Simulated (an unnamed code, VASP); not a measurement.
# H13C10 (amorphous poly(phenylene vinylene) with methane at 250 K): VASP beside the unnamed code, part 2 of 2

Aim: how closely do two programs agree when they are given the same cell, functional and k mesh? Of the first pair: The structure shown is the start of the unnamed-code relaxation below; VASP solves that cell, so the two are compared at the walk's first step.

VASP 6.6.1 and the unnamed code.

So far. Step 3 (VASP: single point, LDA, start cell, pair 1): The run ends at a pressure of 4.27 GPa, with forces up to 0.43 eV/Å.

### Step 4. Differences

Known differences besides the potentials themselves: the two LDA forms differ slightly; the cutoff is 420 eV in the unnamed code and 520 eV in VASP (PREC = Accurate, projectors in real space); VASP's log shows a relativistic correction to its local exchange, the unnamed code's none. Total energies have different zeros and are not compared.

Forces on 10 of the 138 atoms, those with the largest forces and the largest differences (eV/Å; atoms numbered as in POSCAR):

```csv
atom,"unnamed code x, y, z","VASP x, y, z"
H65,"0.088, 0.252, 0.270","0.098, 0.280, 0.299"
H69,"0.163, 0.335, -0.066","0.182, 0.374, -0.073"
H73,"-0.281, -0.153, -0.217","-0.311, -0.169, -0.240"
H82,"0.266, -0.073, -0.262","0.296, -0.081, -0.291"
H83,"0.283, -0.258, 0.064","0.314, -0.286, 0.071"
H95,"0.254, -0.216, 0.009","0.292, -0.247, 0.011"
H98,"0.318, 0.139, 0.054","0.363, 0.159, 0.062"
H101,"-0.319, 0.218, -0.009","-0.353, 0.241, -0.009"
H105,"0.252, -0.282, -0.027","0.282, -0.316, -0.032"
H132,"0.354, -0.060, -0.069","0.401, -0.068, -0.079"
```

The forces differ by 21 meV/Å r.m.s., which is 10.4 % of the r.m.s. force of 0.205 eV/Å (both taken over all components).

### Step 5. The unnamed code: relaxation, LDA

This run makes the geometry at which the two programs are then compared.

The structure compared here is the end of the unnamed-code relaxation.

This is the run of step 2 again, met here at its other cell.

### Step 6. VASP: single point, LDA, relaxed atoms in a fixed cell, pair 2

The same cell, functional (in two slightly different forms), mesh and smearing now go to VASP, with its own data sets.

The input, INCAR:

```
SYSTEM = H13C10
PREC = Accurate
ENCUT = 600
EDIFF = 1E-06
NELM = 120
ISMEAR = 0
SIGMA = 0.05
LREAL = Auto
ALGO = Normal
GGA = CA
NBANDS = 255
LORBIT = 11
LWAVE = .FALSE.
LCHARG = .FALSE.
ISIF = 2
LASPH = .TRUE.
GGA_COMPAT = .FALSE.
EFERMI = MIDGAP
```

The input, POSCAR:

```
H13C10
1.0
   10.0117800000      0.2325700000     -0.2761000000
    0.2325700000     10.3800600000     -0.1158700000
   -0.2761000000     -0.1158700000     11.3165200000
C H
60 78
Direct
    0.9484100000      0.4711900000      0.9012700000
    0.9624200000      0.4326200000      0.0266500000
    0.0004800000      0.5180300000      0.1174000000
    0.0226000000      0.4781700000      0.2328500000
    0.0062900000      0.3499800000      0.2620100000
    0.9617400000      0.2661100000      0.1715100000
    0.9416300000      0.3060800000      0.0567100000
    0.0366900000      0.2980800000      0.3774800000
    0.1113400000      0.3511100000      0.4659100000
    0.1391200000      0.2957500000      0.5805900000
    0.2348200000      0.3483500000      0.6597900000
    0.2575300000      0.3026500000      0.7728000000
    0.1855100000      0.2011900000      0.8120300000
    0.0927400000      0.1462300000      0.7316300000
    0.0694700000      0.1923500000      0.6191800000
    0.1982900000      0.1528000000      0.9310200000
    0.2683700000      0.2016200000      0.0238600000
    0.2626800000      0.1540300000      0.1449500000
    0.5682200000      0.8851000000      0.0018700000
    0.5902900000      0.8294300000      0.1208700000
    0.6918100000      0.7362400000      0.1461000000
    0.7004300000      0.6729600000      0.2523600000
    0.6108500000      0.7046100000      0.3401300000
    0.5133100000      0.8022800000      0.3168600000
    0.5025800000      0.8621500000      0.2091500000
    0.6168000000      0.6354000000      0.4493900000
    0.5719100000      0.6809700000      0.5527300000
    0.5748800000      0.6057600000      0.6582500000
    0.5988200000      0.6636500000      0.7693900000
    0.6117300000      0.5903300000      0.8696500000
[... 102 atom lines left out ...]
    0.1589600000      0.6262300000      0.7205800000
    0.1915300000      0.5851700000      0.8726400000
    0.4483900000      0.3787300000      0.2586500000
    0.3733200000      0.3852700000      0.4001400000
    0.2824100000      0.4480900000      0.2719200000
    0.4246500000      0.5300900000      0.3355600000
```

The input, KPOINTS:

```
Automatic mesh
0
Gamma
1 1 1
0 0 0
```

PAW data sets: C and H (LDA family, release 64).

On the command line:

```console
> export OMP_NUM_THREADS=4
> mpirun -np 1 vasp_gam
```

Numbers of over 12 decimals in the logs are rounded to 6 here.

What it wrote:

```text
[... set-up lines as in an earlier step ...]
 entering main loop
       N       E                     dE             d eps       ncg     rms          rms(c)
DAV:   1     0.196511505969E+04    0.19651E+04   -0.17646E+05   510   0.130E+03
DAV:   2    -0.727235540117E+03   -0.26924E+04   -0.25273E+04   645   0.279E+02
DAV:   3    -0.968699237645E+03   -0.24146E+03   -0.23887E+03   644   0.825E+01
DAV:   4    -0.974761449420E+03   -0.60622E+01   -0.60436E+01   636   0.150E+01
[...]
DAV:  15    -0.881613488844E+03    0.39163E-05   -0.17692E-05   612   0.106E-02    0.596E-03
DAV:  16    -0.881613487199E+03    0.16454E-05   -0.34317E-06   604   0.660E-03    0.313E-03
DAV:  17    -0.881613486763E+03    0.43615E-06   -0.17165E-06   500   0.467E-03
   1 F= -.88161349E+03 E0= -.88161349E+03  d E =0.000000E+00
```

OUTCAR, selected parts (step 6):

```text
  FREE ENERGIE OF THE ION-ELECTRON SYSTEM (eV)
  ---------------------------------------------------
  free  energy   TOTEN  =      -881.6134867625 eV

  energy  without entropy=     -881.6134867625  energy(sigma->0) =     -881.61348676
```

The run ends at a pressure of 0.29 GPa, with forces up to 0.051 eV/Å.

### Step 7. Differences

What differs besides the data sets and the points named for the pairs above, as far as they apply: the cutoff is 420 eV in the unnamed code and 600 eV in VASP (PREC = Accurate, projectors in real space). Total energies have different zeros and are not compared.

The two programs side by side:

```
              quantity  unnamed  VASP  difference
        pressure (GPa)    0.17   0.29       -0.11
gap on the k mesh (eV)   2.093  2.094      -0.001
```

The largest component of a force difference here is 46 meV/Å. A gap on the mesh is an upper bound, since the band edges may lie between its points.

### Step 8. Outcome

* r.m.s. force difference (single point, LDA, start cell, pair 1): 10 % of the r.m.s. force
* r.m.s. force difference (single point, LDA, relaxed atoms in a fixed cell, pair 2): 20 meV/Å

The r.m.s. force difference is 10 % of the r.m.s. force (single point, LDA, start cell, pair 1), beyond the 3 % picked in this series as the mark of a large difference. What causes the difference of the single point, LDA, start cell, pair 1 pair stays open here. What causes the difference of the single point, LDA, relaxed atoms in a fixed cell, pair 2 pair stays open here. Such differences can come from data sets, numerical settings and the points named under the comparisons, not from the functional's error against experiment.

[Lines on the potential files, build, host, timing and source positions are cut from VASP's logs without a mark.]

[Logs are printed without paths, hosts, clocks, repeated set-up lines and the standing remarks that a program may print on its own settings, such as how far it seeks lower states.]

[Hosts, paths, dates, database ids (printed as entryN), source tags and the programs' standing remarks are cut or masked in the printed files.]

[VASP runs that did not converge can be left out without a line of their own.]
